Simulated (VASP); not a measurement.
# Ba: surface energy and work function by face, part 2 of 6

How do surface energy, work function and relaxation of Ba depend on the face?

VASP 6.6.1; PBEsol; plane waves and PAW (Ba_sv).

So far. Step 3 (The bulk reference, job self-consistent run, k-mesh …): The run ends at a pressure of 0.01 GPa.

### Step 4. Surface relaxation, 7 atoms, face Ba(110)

System of this step: Ba(110). The cell holds 7 atoms: 7 Ba. Cell: a = 4.894 Å, b = 4.238 Å, c = 35.763 Å, α = 90.0°, β = 90.0°, γ = 54.7°. It derives from Ba. 7 layers of bcc Ba, cut at this functional's lattice. Vacuum lies along c.

All atoms relax at the fixed cell.

File INCAR:

```
SYSTEM = Ba
PREC = Normal
ENCUT = 320
EDIFF = 1E-05
NELM = 120
ISMEAR = 1
SIGMA = 0.15
LREAL = .FALSE.
ALGO = Fast
GGA = PS
NBANDS = 43
LORBIT = 11
LWAVE = .FALSE.
LCHARG = .FALSE.
KPAR = 4
IBRION = 2
NSW = 40
ISIF = 2
EDIFFG = -0.03
POTIM = 0.4
MAXMIX = 40
```

File POSCAR:

```
Ba
1.0
    4.8939373562      0.0000000000      0.0000000000
    2.4469686781      3.4605362913      0.0000000000
    0.0000000000      0.0000000000     35.7632177476
Ba
7
Direct
    0.0000000000      0.0000000000      0.2097126700
    0.5000000000      1.0000000000      0.3064751200
    0.0000000000      0.0000000000      0.4032375600
    0.5000000000      1.0000000000      0.5000000000
    0.0000000000      0.0000000000      0.5967624400
    0.5000000000      1.0000000000      0.6935248800
    0.0000000000      0.0000000000      0.7902873300
```

File KPOINTS:

```
Automatic mesh
0
Gamma
9 9 1
0 0 0
```

PAW data sets: Ba_sv (PBE family, release 64).

Launch:

```bash
$ mpirun -np 4 vasp_std
```

The log of the run:

```text
[banner, memory and clock lines left out]
running    4 mpi-ranks, on    1 nodes
 distrk:  each k-point on    1 cores,    4 groups
 distr:  one band on    1 cores,    1 groups

 POSCAR found type information on POSCAR Ba
 POSCAR found :  1 types and       7 ions
 [... a notice as in an earlier step ...]

 LDA part: xc-table for (Slater+PW92), standard interpolation
 POSCAR, INCAR and KPOINTS ok, starting setup
 FFT: planning ... GRIDC
 FFT: planning ... GRID_SOFT
 FFT: planning ... GRID
 WAVECAR not read
 entering main loop
       N       E                     dE             d eps       ncg     rms          rms(c)
DAV:   1     0.554951305146E+03    0.55495E+03   -0.22167E+04  2398   0.883E+02
DAV:   2     0.452262358101E+02   -0.50973E+03   -0.50441E+03  2908   0.239E+02
DAV:   3    -0.117102823859E+02   -0.56937E+02   -0.56152E+02  2980   0.802E+01
DAV:   4    -0.154027337510E+02   -0.36925E+01   -0.36559E+01  3500   0.179E+01
DAV:   5    -0.155274270896E+02   -0.12469E+00   -0.12395E+00  3300   0.305E+00    0.501E+00
RMM:   6    -0.185898552572E+02   -0.30624E+01   -0.15529E+01  2604   0.435E+00    0.613E+00
RMM:   7    -0.144976480128E+02    0.40922E+01   -0.15806E+00  2537   0.264E+00    0.278E+00
RMM:   8    -0.142303077441E+02    0.26734E+00   -0.94024E-01  2603   0.189E+00    0.131E+00
RMM:   9    -0.142059773895E+02    0.24330E-01   -0.90498E-01  2711   0.123E+00    0.423E-01
RMM:  10    -0.142342396794E+02   -0.28262E-01   -0.38968E-01  2759   0.630E-01    0.260E-01
RMM:  11    -0.142434954832E+02   -0.92558E-02   -0.15604E-01  2704   0.454E-01    0.201E-01
RMM:  12    -0.142537670854E+02   -0.10272E-01   -0.88509E-02  2566   0.281E-01    0.983E-02
RMM:  13    -0.142603736416E+02   -0.66066E-02   -0.50258E-02  2468   0.185E-01    0.555E-02
RMM:  14    -0.142634786838E+02   -0.31050E-02   -0.30535E-02  2434   0.139E-01    0.346E-02
WARNING in EDDRMM: call to ZHEGV failed, returncode =   6  3     33
RMM:  15    -0.142654542743E+02   -0.19756E-02   -0.17350E-02  2260   0.874E-02    0.265E-02
RMM:  16    -0.142664226929E+02   -0.96842E-03   -0.10288E-02  2290   0.831E-02    0.162E-02
RMM:  17    -0.142673363728E+02   -0.91368E-03   -0.71804E-03  1994   0.557E-02    0.156E-02
RMM:  18    -0.142680499868E+02   -0.71361E-03   -0.49977E-03  1936   0.386E-02    0.126E-02
RMM:  19    -0.142684613095E+02   -0.41132E-03   -0.32723E-03  1796   0.295E-02    0.122E-02
RMM:  20    -0.142687137402E+02   -0.25243E-03   -0.21098E-03  1620   0.227E-02    0.111E-02
RMM:  21    -0.142688561629E+02   -0.14242E-03   -0.13180E-03  1535   0.184E-02    0.928E-03
RMM:  22    -0.142689370234E+02   -0.80860E-04   -0.86989E-04  1556   0.160E-02    0.622E-03
RMM:  23    -0.142689848914E+02   -0.47868E-04   -0.52875E-04  1361   0.129E-02    0.365E-03
WARNING in EDDRMM: call to ZHEGV failed, returncode =   6  3     38
RMM:  24    -0.142690186599E+02   -0.33769E-04   -0.35203E-04  1357   0.109E-02    0.158E-03
RMM:  25    -0.142690389633E+02   -0.20303E-04   -0.21107E-04  1158   0.868E-03    0.492E-04
WARNING in EDDRMM: call to ZHEGV failed, returncode =   8  4     33
RMM:  26    -0.142690522377E+02   -0.13274E-04   -0.13629E-04   977   0.711E-03    0.497E-04
RMM:  27    -0.142690599665E+02   -0.77288E-05   -0.78605E-05   766   0.583E-03
   1 F= -.14269060E+02 E0= -.14270711E+02  d E =-.142691E+02
 curvature:   0.00 expect dE= 0.000E+00 dE for cont linesearch  0.000E+00
 trial: gam= 0.00000 g(F)=  0.537E-03 g(S)=  0.000E+00 ort = 0.000E+00 (trialstep = 0.100E+01)
 search vector abs. value=  0.537E-03
 bond charge predicted
       N       E                     dE             d eps       ncg     rms          rms(c)
DAV:   1    -0.142691004174E+02   -0.48180E-04   -0.36094E-02  2495   0.661E-01    0.312E-02
RMM:   2    -0.142693532343E+02   -0.25282E-03   -0.11056E-03  2433   0.120E-01    0.366E-02
RMM:   3    -0.142692153929E+02    0.13784E-03   -0.39886E-04  2384   0.604E-02    0.218E-02
RMM:   4    -0.142692465248E+02   -0.31132E-04   -0.12560E-04  2245   0.245E-02    0.243E-02
RMM:   5    -0.142692122223E+02    0.34302E-04   -0.13808E-05  1586   0.122E-02    0.227E-02
RMM:   6    -0.142692012970E+02    0.10925E-04    0.23554E-06  1339   0.839E-03    0.184E-02
RMM:   7    -0.142691912987E+02    0.99983E-05    0.34165E-06  1016   0.515E-03
   2 F= -.14269191E+02 E0= -.14271249E+02  d E =-.131332E-03
[...]
3 F= -.14270411E+02 E0= -.14272497E+02  d E =-.135103E-02
 curvature:  -2.83 expect dE=-0.678E-03 dE for cont linesearch -0.666E-03
 ZBRENT: increasing intervall
 opt :  10.0000  next Energy=   -14.271719 (dE=-0.266E-02)
 bond charge predicted
       N       E                     dE             d eps       ncg     rms          rms(c)
DAV:   1    -0.142699276541E+02    0.48336E-03   -0.13232E+00  2302   0.395E+00    0.184E-01
RMM:   2    -0.142711010551E+02   -0.11734E-02   -0.25785E-02  2304   0.649E-01    0.326E-02
RMM:   3    -0.142714590387E+02   -0.35798E-03   -0.43496E-03  3279   0.216E-01    0.139E-02
RMM:   4    -0.142715842681E+02   -0.12523E-03   -0.12257E-03  3287   0.963E-02    0.691E-03
RMM:   5    -0.142716311064E+02   -0.46838E-04   -0.43834E-04  3014   0.565E-02    0.659E-03
RMM:   6    -0.142716483337E+02   -0.17227E-04   -0.18298E-04  2428   0.326E-02    0.502E-03
RMM:   7    -0.142716583824E+02   -0.10049E-04   -0.10166E-04  1976   0.220E-02    0.372E-03
WARNING in EDDRMM: call to ZHEGV failed, returncode =   6  3     29
RMM:   8    -0.142716644301E+02   -0.60476E-05   -0.41199E-05  1652   0.141E-02
   4 F= -.14271664E+02 E0= -.14273786E+02  d E =-.260446E-02
 curvature:  -5.56 expect dE=-0.254E-03 dE for cont linesearch -0.898E-04
 trial: gam=-0.08849 g(F)=  0.457E-04 g(S)=  0.000E+00 ort = 0.931E-04 (trialstep = 0.280E+01)
 search vector abs. value=  0.334E-04
 reached required accuracy - stopping structural energy minimisation
```

Elapsed: 2.9 min, on 4 MPI ranks of Intel Xeon Platinum 8488C (Sapphire Rapids), shared host; peak memory 1.7 GiB; 10 min of CPU time.

Parts of OUTCAR (step 4):

```text
  LATTYP: Found a base centered orthorhombic cell.
 ALAT       =     4.8939373562
 B/A-ratio  =     1.4142135624
 C/A-ratio  =     7.3076574432

 Subroutine GETGRP returns: Found  8 space group operations
 (whereof  8 operations were pure point group operations)

The static configuration has the point symmetry D_2h.

 Found     25 irreducible k-points:

   k-points           NKPTS =     25   k-points in BZ     NKDIM =     25   number of bands    NBANDS=     43

   dimension x,y,z NGX =    24 NGY =   20 NGZ =  160
   dimension x,y,z NGXF=    48 NGYF=   40 NGZF=  320

   ENCUT  =  320.0 eV  23.52 Ry    4.85 a.u.   7.14  6.18 52.16*2*pi/ulx,y,z

   NELECT =      70.0000    total number of electrons

 E-fermi :   0.5000

 k-point     1 :       0.0000    0.0000    0.0000
  band No.  band energies     occupation
    ...
     31      -1.7178      2.00000
     32      -1.3265      2.00000
     33      -0.9260      2.00000
     34      -0.6310      2.00000
     35      -0.4846      2.00000
     36       0.9122     -0.00071
     37       0.9228     -0.00050
     38       1.1741     -0.00000
     39       1.2218     -0.00000
     40       1.3543     -0.00000
    ...

 k-point     2 :       0.1111    0.0000    0.0000
  band No.  band energies     occupation
    ...
     31      -1.5461      2.00000
     32      -1.1606      2.00000
     33      -0.7570      2.00000
     34      -0.4497      2.00000
     35      -0.2955      2.00000
     36       0.9489     -0.00019
     37       0.9536     -0.00016
     38       1.1825     -0.00000
     39       1.2214     -0.00000
     40       1.3247     -0.00000
    ...

  Total       -0.4291824      0.2006185     -0.1804831      0.0000000      0.0000000      0.0000000
  in kB       -1.1353090      0.5306926     -0.4774289      0.0000000      0.0000000      0.0000000
  external PRESSURE =      -0.3606817 kB  Pullay stress =       0.0000000 kB

  energy-cutoff  :      320.00
  volume of cell :      605.67
      direct lattice vectors                 reciprocal lattice vectors
     4.893937356  0.000000000  0.000000000     0.204334450 -0.144486276  0.000000000
     2.446968678  3.460536291  0.000000000     0.000000000  0.288972551  0.000000000
     0.000000000  0.000000000 35.763217748     0.000000000  0.000000000  0.027961690

 POSITION                                       TOTAL-FORCE (eV/Angst)
 -----------------------------------------------------------------------------------
      4.89394      0.00000      7.51980        -0.000000      0.000000      0.019262
      2.44697      0.00000     10.93562        -0.000000      0.000000     -0.005965
      4.89394      0.00000     14.42581         0.000000     -0.000000     -0.013598
      2.44697      0.00000     17.88161        -0.000000      0.000000      0.000000
      7.34091      3.46054     21.33741        -0.000000      0.000000      0.013598
      2.44697      0.00000     24.82759         0.000000      0.000000      0.005965
      4.89394      0.00000     28.24341        -0.000000      0.000000     -0.019262
 -----------------------------------------------------------------------------------
    total drift:                               -0.000000     -0.000000     -0.000000

  FREE ENERGIE OF THE ION-ELECTRON SYSTEM (eV)
  ---------------------------------------------------
  free  energy   TOTEN  =       -14.2716644301 eV

  energy  without entropy=      -14.2780281705  energy(sigma->0) =      -14.27378568

 total charge
# of ion       s       p       d       tot
------------------------------------------
    1        2.075   5.535   0.277   7.887
    2        2.070   5.530   0.307   7.906
    3        2.071   5.533   0.298   7.901
    4        2.071   5.531   0.303   7.905
    5        2.071   5.533   0.298   7.901
    6        2.070   5.530   0.307   7.906
    7        2.075   5.535   0.277   7.887
--------------------------------------------------
tot         14.501  38.725   2.067  55.293

[... 1 part as in an earlier step ...]

[... 7 further parts left out ...]
```

The run keeps the 8 symmetry operations of its start, so it cannot find a distortion of lower symmetry.

Step by step:

```
step  energy less that of the first step (eV)  largest force (eV/Å)
   1                                   0.0000                0.0645
   2                                  -0.0001                0.0611
   3                                  -0.0014                0.0424
   4                                  -0.0026                0.0193
```

The atoms that moved most (Å):

```csv
atom,dx,dy,dz,length
Ba2,0.000,0.000,-0.025,0.025
Ba6,0.000,0.000,0.025,0.025
Ba1,0.000,0.000,0.020,0.020
Ba7,0.000,0.000,-0.020,0.020
```

Final coordinates:

```
Ba
1.0
     4.89394    0.00000    0.00000
     2.44697    3.46054    0.00000
     0.00000    0.00000   35.76322
Ba
7
Direct
  0.00000 0.00000 0.21027
  0.50000 0.00000 0.30578
  0.00000 0.00000 0.40337
  0.50000 0.00000 0.50000
  0.00000 0.00000 0.59663
  0.50000 0.00000 0.69422
  0.00000 0.00000 0.78973
```

This step gave:

| Item | Value |
| --- | --- |
| electronic cycles | 51 |
| electrons | 70 |
| free energy (TOTEN) | -14.27 eV |
| energy at zero smearing | -14.27 eV |
| Fermi energy | 0.5 eV |

The run ended after 4 ionic steps, 0.003 eV below its first step, once the forces on the free atoms met EDIFFG = -0.03.

(Continued in part 3 of 6.)

[Lines on the potential files, build, host, timing and source positions are cut from VASP's logs without a mark.]

[Logs are printed without paths, hosts, clocks, repeated set-up lines and the standing remarks that a program may print on its own settings, such as how far it seeks lower states.]

[Hosts, paths, dates, database ids (printed as entryN), source tags and the programs' standing remarks are cut or masked in the printed files.]

[Runs that stopped without an error message from VASP are left out.]

[In band tables of VASP the shares of atoms and orbitals are scaled to a sum of 1 inside the atoms' spheres.]
